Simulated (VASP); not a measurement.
# A VASP study of Ba2SeS (PBE + D3): structure first, properties next, part 2 of 5

What structure does Ba2SeS take at this level, and what are its properties? The cell is invented: it takes the structure of COD entry 9008600, BaS (space group 225 there), with some of its atoms replaced by other elements, volume scaled by an estimate. It may not be a known or stable phase. The atoms of the start are displaced at random from the sites of a R-3m cell.

VASP 6.6.1; PBE with D3; plane waves and PAW (Ba_sv, Se, S); invented cell.

So far, gap on the k-mesh (eV): step 2 (rough relaxation of the start cell) 1.96.

**3. Relaxing cell and atoms (PBE + D3)**

Properties are meant for the cell that this level of theory prefers, so cell and atoms are relaxed first (ISIF = 3) until forces and stress are small; EDIFFG sets the threshold.

File INCAR:

```
SYSTEM = Ba2SeS
PREC = Accurate
ENCUT = 400
EDIFF = 1E-06
NELM = 100
ISMEAR = 0
SIGMA = 0.05
LREAL = .FALSE.
ALGO = Normal
GGA = PE
IVDW = 11
NBANDS = 22
LORBIT = 11
LWAVE = .FALSE.
LCHARG = .FALSE.
KPAR = 2
IBRION = 2
NSW = 60
ISIF = 3
EDIFFG = -0.01
```

File POSCAR:

```
Ba2SeS
1.0
    3.9903872200     -2.3021799500      0.0000000000
    3.9903872200      2.3021799500      0.0000000000
   -2.6639728000      0.0000000000      7.5230139300
Ba Se S
2 1 1
Direct
    0.2540786220      0.2540786220      0.7577190380
    0.7467191620      0.7467191620      0.2406550540
    0.5003628800      0.5003628800      0.4989114110
    0.0012739500      0.0012739500      0.9986764980
```

File KPOINTS:

```
Automatic mesh
0
Gamma
6 6 3
0 0 0
```

PAW data sets: Ba_sv, Se and S (PBE family, release 64).

The cell reached was symmetrised within 0.01 Å before this step, which raises the operations from 1 to 2, which the run then keeps.

The run is started by

```console
$ mpirun -np 2 vasp_std
```

Output:

```text
[... set-up lines as in an earlier step ...]
 entering main loop
       N       E                     dE             d eps       ncg     rms          rms(c)
DAV:   1     0.184395191863E+03    0.18440E+03   -0.11625E+04  1496   0.998E+02
DAV:   2    -0.723068290004E+01   -0.19163E+03   -0.18078E+03  2076   0.211E+02
DAV:   3    -0.200386877713E+02   -0.12808E+02   -0.12715E+02  2012   0.583E+01
DAV:   4    -0.204348696880E+02   -0.39618E+00   -0.39576E+00  2354   0.924E+00
DAV:   5    -0.204392716063E+02   -0.44019E-02   -0.44007E-02  1872   0.962E-01    0.616E+00
DAV:   6    -0.196324658100E+02    0.80681E+00   -0.19014E+00  1808   0.588E+00    0.409E+00
DAV:   7    -0.196438150055E+02   -0.11349E-01   -0.67813E-01  2164   0.329E+00    0.226E+00
DAV:   8    -0.196580863445E+02   -0.14271E-01   -0.58022E-02  1826   0.123E+00    0.839E-01
DAV:   9    -0.196656791084E+02   -0.75928E-02   -0.13663E-02  1898   0.753E-01    0.167E-01
DAV:  10    -0.196664564200E+02   -0.77731E-03   -0.94217E-04  1850   0.168E-01    0.780E-02
DAV:  11    -0.196671524045E+02   -0.69598E-03   -0.68240E-04  1880   0.147E-01    0.509E-02
DAV:  12    -0.196672140853E+02   -0.61681E-04   -0.85881E-05  1886   0.448E-02    0.180E-02
DAV:  13    -0.196672201850E+02   -0.60997E-05   -0.28563E-05  2154   0.243E-02    0.536E-03
DAV:  14    -0.196672206026E+02   -0.41766E-06   -0.10197E-06  1338   0.539E-03
   1 F= -.20321750E+02 E0= -.20321750E+02  d E =-.203217E+02
 curvature:   0.00 expect dE= 0.000E+00 dE for cont linesearch  0.000E+00
 trial: gam= 0.00000 g(F)=  0.639E-04 g(S)=  0.941E-04 ort = 0.000E+00 (trialstep = 0.100E+01)
 search vector abs. value=  0.158E-03
 bond charge predicted
       N       E                     dE             d eps       ncg     rms          rms(c)
DAV:   1    -0.196691162609E+02   -0.18961E-02   -0.17263E-02  1664   0.761E-01    0.120E-01
DAV:   2    -0.196688045537E+02    0.31171E-03   -0.94172E-04  1888   0.174E-01    0.468E-02
DAV:   3    -0.196687094055E+02    0.95148E-04   -0.22806E-04  2092   0.849E-02    0.215E-02
DAV:   4    -0.196687049050E+02    0.45005E-05   -0.16950E-05  2430   0.212E-02    0.147E-02
DAV:   5    -0.196687026749E+02    0.22301E-05   -0.48234E-06  1942   0.123E-02    0.291E-03
DAV:   6    -0.196687020500E+02    0.62489E-06   -0.50523E-07  1292   0.327E-03
   2 F= -.20321850E+02 E0= -.20321850E+02  d E =-.100507E-03
[...]
3 F= -.20321858E+02 E0= -.20321858E+02  d E =-.108606E-03
[...]
4 F= -.20321931E+02 E0= -.20321931E+02  d E =-.729277E-04
 trial-energy change:   -0.000073  1 .order   -0.000074   -0.000088   -0.000060
 step:   3.3835(harm=  3.3835)  dis= 0.00539  next Energy=   -20.321995 (dE=-0.137E-03)
 bond charge predicted
       N       E                     dE             d eps       ncg     rms          rms(c)
DAV:   1    -0.196685004863E+02    0.56025E-03   -0.43536E-02  1496   0.109E+00    0.107E-01
DAV:   2    -0.196685151633E+02   -0.14677E-04   -0.17368E-03  1892   0.244E-01    0.445E-02
DAV:   3    -0.196684843086E+02    0.30855E-04   -0.66252E-05  2050   0.438E-02    0.250E-02
DAV:   4    -0.196684739229E+02    0.10386E-04   -0.33496E-05  2036   0.339E-02    0.115E-02
DAV:   5    -0.196684754200E+02   -0.14972E-05   -0.40586E-06  1944   0.102E-02    0.344E-03
DAV:   6    -0.196684758980E+02   -0.47798E-06   -0.24710E-07  1216   0.290E-03
   5 F= -.20321990E+02 E0= -.20321990E+02  d E =-.131716E-03
 curvature:  -2.59 expect dE=-0.648E-04 dE for cont linesearch -0.287E-06
 trial: gam= 0.33285 g(F)=  0.504E-05 g(S)=  0.200E-04 ort =-0.370E-05 (trialstep = 0.154E+01)
 search vector abs. value=  0.363E-04
 reached required accuracy - stopping structural energy minimisation
```

Wall time 2.7 min (2 MPI ranks of Intel Xeon Platinum 8488C (Sapphire Rapids), shared host); peak memory 0.54 GiB; 5.3 min of CPU time.

OUTCAR, selected parts (step 3):

```text
  LATTYP: Found a base centered monoclinic cell.
 ALAT       =     7.9807744400
 B/A-ratio  =     0.5769314663
 C/A-ratio  =     0.9999978727
 COS(beta)  =    -0.3337994937

 Subroutine GETGRP returns: Found  2 space group operations
 (whereof  2 operations were pure point group operations)

The static configuration has the point symmetry C_1h.

 Found     34 irreducible k-points:

   k-points           NKPTS =     34   k-points in BZ     NKDIM =     34   number of bands    NBANDS=     22

   dimension x,y,z NGX =    30 NGY =   30 NGZ =   54
   dimension x,y,z NGXF=    60 NGYF=   60 NGZF=  108

   ENCUT  =  400.0 eV  29.40 Ry    5.42 a.u.   7.51  7.51 13.01*2*pi/ulx,y,z

   NELECT =      32.0000    total number of electrons

 Edisp (eV)   -0.65287

 E-fermi :   1.5480

 k-point     1 :       0.0000    0.0000    0.0000
  band No.  band energies     occupation
    ...
     12       0.1785      2.00000
     13       0.1790      2.00000
     14       1.2841      2.00000
     15       1.3340      2.00000
     16       1.3343      2.00000
     17       4.5482      0.00000
     18       4.9778      0.00000
     19       4.9805      0.00000
     20       4.9835      0.00000
     21       5.8550      0.00000
    ...

 k-point     2 :       0.1667    0.0000   -0.0000
  band No.  band energies     occupation
    ...
     12       0.2575      2.00000
     13       0.3164      2.00000
     14       0.6167      2.00000
     15       1.0770      2.00000
     16       1.1666      2.00000
     17       4.7194      0.00000
     18       5.1842      0.00000
     19       5.5351      0.00000
     20       5.5409      0.00000
     21       6.0061      0.00000
    ...

 Edisp (eV)   -0.65351

  Total       0.02577    -0.00121    -0.00798     0.00000     0.00000    -0.02158
  in kB       0.29831    -0.01401    -0.09239     0.00000     0.00000    -0.24990
  external pressure =        0.06 kB  Pullay stress =        0.00 kB

  energy-cutoff  :      400.00
  volume of cell :      138.39
      direct lattice vectors                 reciprocal lattice vectors
     3.987485860 -2.302797530  0.002396134     0.125365721 -0.217127209  0.044222159
     3.987485860  2.302797530  0.002396134     0.125365721  0.217127209  0.044222159
    -2.657520451  0.000000000  7.533824151    -0.000079745  0.000000000  0.132706585

 POSITION                                       TOTAL-FORCE (eV/Angst)
 -----------------------------------------------------------------------------------
      0.01001      0.00000      5.70688        -0.005247      0.000000      0.005030
      5.32261      0.00000      1.81639         0.004630      0.000000     -0.004570
      2.66564      0.00000      3.76157         0.002129      0.000000      0.000848
     -2.64946      0.00000      7.52649        -0.001513      0.000000     -0.001308
 -----------------------------------------------------------------------------------
    total drift:                                0.000065      0.000000      0.000026

  FREE ENERGIE OF THE ION-ELECTRON SYSTEM (eV)
  ---------------------------------------------------
  free  energy   TOTEN  =       -20.3219899349 eV

  energy  without entropy=      -20.3219899349  energy(sigma->0) =      -20.32198993

 total charge
# of ion       s       p       d       tot
------------------------------------------
    1        2.010   5.616   0.272   7.898
    2        2.010   5.616   0.272   7.898
    3        1.436   2.450   0.003   3.889
    4        1.321   2.418   0.000   3.739
--------------------------------------------------
tot          6.777  16.101   0.548  23.426

[... 1 part as in an earlier step ...]

[... 7 further parts left out ...]
```

The run keeps the 2 symmetry operations of its start, so it cannot find a distortion of lower symmetry.

The steps of the relaxation:

```
step  energy less that of the first step (eV)  largest force (eV/Å)  pressure (GPa)  volume (Å³)
   1                                   0.0000                0.0248            0.05       138.22
   2                                  -0.0001                0.0215           -0.01       138.45
   3                                  -0.0001                0.0201           -0.04       138.54
   4                                  -0.0002                0.0154           -0.03       138.49
   5                                  -0.0002                0.0073            0.01       138.39
```

```
     cell as run  before   after  change
           a (Å)   4.607   4.605  -0.0 %
           b (Å)   4.607   4.605  -0.0 %
           c (Å)   7.981   7.989  +0.1 %
           α (°)  106.81  106.71  -0.1 %
           β (°)  106.81  106.71  -0.1 %
           γ (°)   59.96   60.01  +0.1 %
volume (Å³/atom)   34.56   34.60  +0.1 %
```

The relaxed structure:

```xyz
4
Lattice="3.9875 -2.3028 0.0024 3.9875 2.3028 0.0024 -2.6575 0.0000 7.5338" Properties=species:S:1:pos:R:3 pbc="T T T"
Ba    0.0100    0.0000    5.7069
Ba    5.3226    0.0000    1.8164
Se    2.6656    0.0000    3.7616
S    -2.6495    0.0000    7.5265
```

Numbers from this step:

| Property | Result |
| --- | --- |
| irreducible k-points | 34 |
| symmetry operations | 2 |
| Fermi energy | 1.548 eV |
| pressure | 0.006397 GPa |
| least direct gap at k | 0.5, 0.5, 0 |
| SCF cycles over all ionic steps | 37 |
| gap on the k-mesh | 1.969 eV |
| least direct gap on the k-mesh | 2.172 eV |

It ends with a largest force of 0.007 eV/Å and a pressure of 0.01 GPa.

(Continued in part 3 of 5.)

[Lines on the potential files, build, host, timing and source positions are cut from VASP's logs without a mark.]

[Logs are printed without paths, hosts, clocks, repeated set-up lines and the standing remarks that a program may print on its own settings, such as how far it seeks lower states.]

[Hosts, paths, dates, database ids (printed as entryN), source tags and the programs' standing remarks are cut or masked in the printed files.]

[A measured line is paired with the nearest computed mode of its activity, which favours agreement.]

[In band tables of VASP the shares of atoms and orbitals are scaled to a sum of 1 inside the atoms' spheres.]
